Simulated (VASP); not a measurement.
Level of theory: PBE GGA, VASP's PBE PAW potentials (set 64) (plane waves; VASP).

A VASP calculation is set up with these files.

INCAR:
```
! general
SYSTEM  = Pt3Ti
PREC    = Accurate
ENCUT   = 480   ! plane-wave cut-off (eV)
LREAL   = .FALSE.   ! projection in real space or not
LASPH   = .TRUE.   ! aspherical one-centre terms

! electronic loop
EDIFF   = 1E-7
NELM    = 100
ALGO    = Normal
LMAXMIX = 6   ! l cut-off of mixed one-centre charges

! smearing
ISMEAR  = 1   ! Methfessel-Paxton
SIGMA   = 0.1   ! width (eV)

! functional
GGA     = PE   ! PBE

! ions
ISIF    = 2

! output
LWAVE   = .FALSE.
LCHARG  = .FALSE.
```

**POSCAR**
```
Pt3Ti
1
    3.9452998469     0.0000000000     0.0000000000
    0.0000000000     3.9452998469    -0.0295897489
    0.0000000000    -0.0295897489     3.9452998469
Ti Pt
1 3
Direct
  0.0000000000   0.0000000000   0.0000000000
  0.0000000000   0.5000000000   0.5000000000
  0.5000000000   0.0000000000   0.5000000000
  0.5000000000   0.5000000000   0.0000000000
```

KPOINTS:
```
K-points
0
Gamma
8 8 8
```

POTCAR, in this order: Ti_sv Pt (PBE.64 set). Program: vasp_std.

What VASP printed:

File OUTCAR:
```
 ion  position               nearest neighbor table
   1  0.000  0.000  0.000-   2 2.77   2 2.77   4 2.79   3 2.79   4 2.79   3 2.79   3 2.79   4 2.79
                             3 2.79   4 2.79   2 2.81   2 2.81
   2  0.000  0.500  0.500-   1 2.77   1 2.77   4 2.79   4 2.79   3 2.79   3 2.79   3 2.79   4 2.79
                             4 2.79   3 2.79   1 2.81   1 2.81
   3  0.500  0.000  0.500-   4 2.77   4 2.77   1 2.79   1 2.79   2 2.79   2 2.79   1 2.79   2 2.79
                             1 2.79   2 2.79   4 2.81   4 2.81
   4  0.500  0.500  0.000-   3 2.77   3 2.77   1 2.79   2 2.79   1 2.79   2 2.79   1 2.79   2 2.79
                             2 2.79   1 2.79   3 2.81   3 2.81
  LATTYP: Found a base centered orthorhombic cell.
 ALAT       =     5.5376503269
 B/A-ratio  =     1.0151133502
 C/A-ratio  =     0.7124501574
 Subroutine PRICEL returns:
 Original cell was already a primitive cell.
 Subroutine GETGRP returns: Found  8 space group operations
The static configuration has the point symmetry D_2h.
The dynamic configuration has the point symmetry D_2h.
 Subroutine INISYM returns: Found  8 space group operations
 Subroutine IBZKPT returns following result:
 Found    105 irreducible k-points:

 Following reciprocal coordinates:
            Coordinates               Weight
  0.000000  0.000000  0.000000      1.000000
  0.125000  0.000000  0.000000      2.000000
  0.250000  0.000000  0.000000      2.000000
  0.375000  0.000000  0.000000      2.000000
  0.500000  0.000000  0.000000      1.000000
  0.000000  0.125000  0.000000      4.000000
  0.125000  0.125000  0.000000      8.000000
  0.250000  0.125000  0.000000      8.000000
  0.375000  0.125000  0.000000      8.000000
  0.500000  0.125000  0.000000      4.000000
  0.000000  0.250000  0.000000      4.000000
  0.125000  0.250000  0.000000      8.000000
  0.250000  0.250000  0.000000      8.000000
  0.375000  0.250000  0.000000      8.000000
  0.500000  0.250000  0.000000      4.000000
  0.000000  0.375000  0.000000      4.000000
...
```

**OSZICAR**
```
       N       E                     dE             d eps       ncg     rms          rms(c)
DAV:   1     0.367712364593E+03    0.36771E+03   -0.20262E+04  5250   0.170E+03
DAV:   2     0.319073235626E+00   -0.36739E+03   -0.36044E+03  5637   0.434E+02
DAV:   3    -0.318685099732E+02   -0.32188E+02   -0.31124E+02  7900   0.108E+02
DAV:   4    -0.327405362931E+02   -0.87203E+00   -0.86753E+00  6119   0.193E+01
DAV:   5    -0.327702102753E+02   -0.29674E-01   -0.29631E-01  7825   0.349E+00    0.208E+01
DAV:   6    -0.310683959503E+02    0.17018E+01   -0.24504E+01  7479   0.336E+01    0.147E+01
DAV:   7    -0.304395517064E+02    0.62884E+00   -0.33045E+01  7565   0.339E+01    0.992E+00
DAV:   8    -0.296977601171E+02    0.74179E+00   -0.16287E+00  7385   0.985E+00    0.448E+00
DAV:   9    -0.295871601164E+02    0.11060E+00   -0.19208E+00  7861   0.747E+00    0.211E+00
DAV:  10    -0.295438555613E+02    0.43305E-01   -0.27046E-01  7535   0.361E+00    0.337E-01
DAV:  11    -0.295455542087E+02   -0.16986E-02   -0.42810E-03  6893   0.517E-01    0.441E-01
DAV:  12    -0.295439173650E+02    0.16368E-02   -0.56943E-03  7627   0.448E-01    0.126E-01
DAV:  13    -0.295438026668E+02    0.11470E-03   -0.11638E-03  8146   0.219E-01    0.450E-02
DAV:  14    -0.295438019621E+02    0.70470E-06   -0.15922E-05  6049   0.310E-02    0.412E-02
DAV:  15    -0.295438118881E+02   -0.99260E-05   -0.21883E-05  7676   0.329E-02    0.522E-02
DAV:  16    -0.295437911948E+02    0.20693E-04   -0.91556E-05  7678   0.584E-02    0.171E-02
DAV:  17    -0.295437919220E+02   -0.72720E-06   -0.28676E-06  6716   0.112E-02    0.121E-02
DAV:  18    -0.295437922304E+02   -0.30840E-06   -0.46624E-07  5867   0.541E-03    0.727E-03
DAV:  19    -0.295437924821E+02   -0.25170E-06   -0.35894E-07  4751   0.463E-03    0.228E-03
DAV:  20    -0.295437924912E+02   -0.90859E-08   -0.25563E-08  2848   0.105E-03
   1 F= -.29543792E+02 E0= -.29543647E+02  d E =-.436771E-03
```

**OUTCAR**
```
------------------------ aborting loop because EDIFF is reached ----------------------------------------
  FORCE on cell =-STRESS in cart. coord.  units (eV):
  Direction    XX          YY          ZZ          XY          YZ          ZX
  --------------------------------------------------------------------------------------
  Total        0.0697501      0.1182550      0.1182550      0.0000000      0.7909952      0.0000000
  in kB        1.8198684      3.0854217      3.0854217      0.0000000     20.6380580      0.0000000
  external PRESSURE =       2.6635706 kB  Pullay stress =       0.0000000 kB
  volume of cell :       61.41
      direct lattice vectors                 reciprocal lattice vectors
     3.945299847  0.000000000  0.000000000     0.253466159  0.000000000  0.000000000
     0.000000000  3.945299847 -0.029589749     0.000000000  0.253480418  0.001901103
     0.000000000 -0.029589749  3.945299847     0.000000000  0.001901103  0.253480418
 POSITION                                       TOTAL-FORCE (eV/Angst)
 -----------------------------------------------------------------------------------
      0.00000      0.00000      0.00000         0.000000      0.000000      0.000000
      0.00000      1.95786      1.95786         0.000000      0.000000      0.000000
      1.97265     -0.01479      1.97265         0.000000     -0.000000      0.000000
      1.97265      1.97265     -0.01479         0.000000     -0.000000     -0.000000
 -----------------------------------------------------------------------------------
    total drift:                                0.000000      0.000000      0.000000
  FREE ENERGIE OF THE ION-ELECTRON SYSTEM (eV)
  ---------------------------------------------------
  free  energy   TOTEN  =       -29.5437924912 eV

  energy  without entropy=      -29.5433557198  energy(sigma->0) =      -29.54364690
```
(Selected blocks of OUTCAR.)

The compound is Pt3Ti in the L1_2 structure. This cell was strained or had an atom moved on purpose.
